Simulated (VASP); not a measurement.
Here is the system:

```
MnSb
1.0
    3.61400     0.00000     0.00000
    0.00000     3.61400     0.00000
    0.00000     0.00000     3.61400
Mn Sb
1 1
Direct
  0.00000   0.00000   0.00000
  0.50000   0.50000   0.50000
```
Starting moments (μB, in the order of the record's atoms Mn Sb): 4.0 0.0.

The numbers are results of r2SCAN meta-GGA, VASP's PBE PAW potentials (set 64) (plane waves; VASP 6.6.1), not measurements. Run with 400 eV cut-off, 9×9×9 Γ-centred mesh, first-order Methfessel-Paxton smearing of 0.10 eV, potentials Mn_pv Sb.

Energy and stress use the plane-wave basis of the starting cell. The moments were started parallel, and other spin orders were not tried in this run.

Q: The ions, cell shape and volume are relaxed. Predict the relaxed structure.

A: 
```
MnSb
1.0
    3.48691     0.00000     0.00000
    0.00000     3.48691     0.00000
    0.00000     0.00000     3.48691
Mn Sb
1 1
Direct
  0.00000   0.00000   0.00000
  0.50000   0.50000   0.50000
```
Space group Pm-3m (221), at a tolerance of 0.03 Å. The cell ends with 4.00 μB, on the sites 4.07 -0.17 μB.

Q: How do energy and volume change from the first to the last step?

A: The energy (σ→0) changes by -40.6 meV/atom and the volume by -10.2 %, in 3 ionic steps.

| step | E(σ→0) (eV) | max force (eV/Å) | pressure (GPa) | volume (Å³) |
|---|---|---|---|---|
| 1 | -40.1014 | 0.000 | -5.07 | 47.20 |
| 2 | -40.1825 | 0.000 | 0.14 | 42.29 |
| 3 | -40.1825 | 0.000 | 0.00 | 42.40 |

The structure was generated: MnSb was put into the CsCl type type (Pm-3m), which need not be its known phase. This run relaxes it. Symmetry was kept, so distortions that lower it aren't found.
